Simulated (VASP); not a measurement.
Method: r2SCAN meta-GGA, VASP's PBE PAW potentials (set 64) (plane waves; VASP). Each cell was relaxed at this level, without spin-orbit coupling.

Question: Which of these comes out without a gap?
(A) Cu3Au, Pm-3m (221)
(B) BaO, Fm-3m (225)
(C) GeO2, P4_2/mnm (136)
(D) MgF2, P4_2/mnm (136)

Answer: A, Cu3Au, Pm-3m (221). The others have gaps of 2.40 eV (GeO2, P4_2/mnm (136)), 2.39 eV (BaO, Fm-3m (225)), 8.11 eV (MgF2, P4_2/mnm (136)).
